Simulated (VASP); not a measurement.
Output of a VASP run:

File OSZICAR:
```
...
DAV:   6     0.205814139879E+02   -0.31389E-02   -0.72927E-03   432   0.104E+00    0.405E-02
DAV:   7     0.205812282584E+02   -0.18573E-03   -0.53579E-04   436   0.243E-01    0.204E-02
DAV:   8     0.205811389409E+02   -0.89317E-04   -0.12202E-04   436   0.157E-01    0.926E-03
DAV:   9     0.205811434317E+02    0.44907E-05   -0.33736E-05   452   0.711E-02    0.439E-03
DAV:  10     0.205811231860E+02   -0.20246E-04   -0.94842E-06   436   0.365E-02    0.182E-03
DAV:  11     0.205811271509E+02    0.39648E-05   -0.13757E-06   368   0.152E-02    0.133E-03
DAV:  12     0.205811243915E+02   -0.27594E-05   -0.44422E-07   224   0.896E-03    0.473E-04
DAV:  13     0.205811254755E+02    0.10840E-05   -0.11044E-07   218   0.412E-03    0.335E-04
DAV:  14     0.205811249697E+02   -0.50586E-06   -0.44446E-08   218   0.258E-03
   9 F= 0.20581125E+02 E0= 0.20581125E+02  d E =0.143770E-02
       N       E                     dE             d eps       ncg     rms          rms(c)
DAV:   1     0.205267454621E+02   -0.54380E-01   -0.22019E+00   548   0.191E+01    0.144E+00
DAV:   2     0.205756908015E+02    0.48945E-01   -0.14554E-01   484   0.573E+00    0.566E-01
DAV:   3     0.205814131344E+02    0.57223E-02   -0.34244E-02   452   0.234E+00    0.238E-01
DAV:   4     0.205796419564E+02   -0.17712E-02   -0.60073E-03   432   0.917E-01    0.211E-01
DAV:   5     0.205805583852E+02    0.91643E-03   -0.38287E-03   432   0.785E-01    0.853E-02
DAV:   6     0.205793132342E+02   -0.12452E-02   -0.39925E-03   432   0.791E-01    0.266E-02
DAV:   7     0.205792718786E+02   -0.41356E-04   -0.16922E-04   440   0.135E-01    0.146E-02
DAV:   8     0.205792554892E+02   -0.16389E-04   -0.28783E-05   440   0.766E-02    0.699E-03
DAV:   9     0.205792518251E+02   -0.36641E-05   -0.10903E-05   476   0.376E-02    0.334E-03
DAV:  10     0.205792532362E+02    0.14111E-05   -0.41656E-06   432   0.237E-02    0.125E-03
DAV:  11     0.205792500873E+02   -0.31489E-05   -0.91233E-07   368   0.125E-02    0.888E-04
DAV:  12     0.205792511160E+02    0.10287E-05   -0.21400E-07   216   0.608E-03    0.327E-04
DAV:  13     0.205792504870E+02   -0.62899E-06   -0.33176E-08   216   0.255E-03
  10 F= 0.20579250E+02 E0= 0.20579250E+02  d E =-.436778E-03
       N       E                     dE             d eps       ncg     rms          rms(c)
DAV:   1     0.205726021631E+02   -0.66490E-02   -0.51135E-01   436   0.524E+00    0.528E-01
DAV:   2     0.205793881352E+02    0.67860E-02   -0.22566E-02   440   0.148E+00    0.267E-01
DAV:   3     0.205784387207E+02   -0.94941E-03   -0.66585E-03   432   0.853E-01    0.177E-01
DAV:   4     0.205795535474E+02    0.11148E-02   -0.19967E-03   432   0.457E-01    0.434E-02
DAV:   5     0.205788127566E+02   -0.74079E-03   -0.16750E-03   432   0.451E-01    0.277E-02
DAV:   6     0.205787639667E+02   -0.48790E-04   -0.83365E-05   452   0.933E-02    0.141E-02
DAV:   7     0.205787375740E+02   -0.26393E-04   -0.54133E-05   440   0.653E-02    0.573E-03
DAV:   8     0.205787394969E+02    0.19229E-05   -0.20115E-05   436   0.561E-02    0.548E-03
DAV:   9     0.205787270719E+02   -0.12425E-04   -0.32517E-06   432   0.235E-02    0.481E-03
DAV:  10     0.205787308590E+02    0.37872E-05   -0.41644E-07   264   0.770E-03    0.746E-04
DAV:  11     0.205787285280E+02   -0.23311E-05   -0.27435E-07   234   0.614E-03    0.258E-04
DAV:  12     0.205787300753E+02    0.15473E-05   -0.43276E-08   216   0.265E-03    0.378E-04
DAV:  13     0.205787291631E+02   -0.91222E-06   -0.10734E-08   216   0.155E-03
  11 F= 0.20578729E+02 E0= 0.20578729E+02  d E =-.521324E-03
```

OUTCAR:
```
------------------------ aborting loop because EDIFF is reached ----------------------------------------
  FORCE on cell =-STRESS in cart. coord.  units (eV):
  Direction    XX          YY          ZZ          XY          YZ          ZX
  --------------------------------------------------------------------------------------
  Total       -0.0192925     -0.0192925      0.0085868      0.0000000      0.0000000      0.0000000
  in kB       -0.2294554     -0.2294554      0.1021269      0.0000000      0.0000000      0.0000000
  external PRESSURE =      -0.1189280 kB  Pullay stress =       0.0000000 kB
  volume of cell :      134.71
      direct lattice vectors                 reciprocal lattice vectors
     2.299517240 -3.982880856 -0.000000000     0.217436943 -0.125537273  0.000000000
     2.299517240  3.982880856 -0.000000000     0.217436943  0.125537273 -0.000000000
    -0.000000000  0.000000000  7.354228612     0.000000000  0.000000000  0.135976192
 POSITION                                       TOTAL-FORCE (eV/Angst)
 -----------------------------------------------------------------------------------
      0.00000     -0.00000      0.00000        -0.000000      0.000000      0.000000
      2.29952      1.32763      1.85413         0.000000     -0.000000      0.001505
      2.29952     -1.32763      5.50010        -0.000000      0.000000     -0.001505
 -----------------------------------------------------------------------------------
    total drift:                               -0.000000      0.000000      0.000000
  FREE ENERGIE OF THE ION-ELECTRON SYSTEM (eV)
  ---------------------------------------------------
  free  energy   TOTEN  =        20.5787291631 eV

  energy  without entropy=       20.5787291631  energy(sigma->0) =       20.57872916

 reached required accuracy - stopping structural energy minimisation
```
(Selected blocks of OUTCAR.)

### POSCAR
```
PbI2
1
    2.2712606405    -3.9339389835    -0.0000000000
    2.2712606405     3.9339389835    -0.0000000000
   -0.0000000000    -0.0000000000     6.9582270151
Pb I
1 2
Direct
  1.0000000000   0.0000000000   0.0000000000
  0.3333330000   0.6666670000   0.2674998638
  0.6666670000   0.3333330000   0.7325001362
```

Reconstruct the remaining input files.

This is not unique; one that fits is the input of the run itself, MS2 meta-GGA, plane waves, VASP's PBE PAW potentials (set 64).

KPOINTS:
```
Automatic
0
G
  5 5 3
0 0 0
```

INCAR:
```
! general
SYSTEM  = PbI2
PREC    = Accurate
ENCUT   = 520
LREAL   = .False.
LASPH   = .True.

! electronic loop
EDIFF   = 1E-6
NELM    = 100
ALGO    = Normal
LMAXMIX = 4
LMIXTAU = .True.

! smearing
ISMEAR  = 0
SIGMA   = 0.05

! functional
METAGGA = MS2

! ions
IBRION  = 2
NSW     = 60
ISIF    = 3
EDIFFG  = -0.02

! output
LWAVE   = .False.
LCHARG  = .False.
```

POTCAR, in this order: Pb_d I (PBE.64 set). Program: vasp_std.

Energy and stress use the plane-wave basis of the starting cell.

The compound is PbI2 in the 1T layered structure. This run relaxes it. Symmetry was kept, so distortions that lower it aren't found.
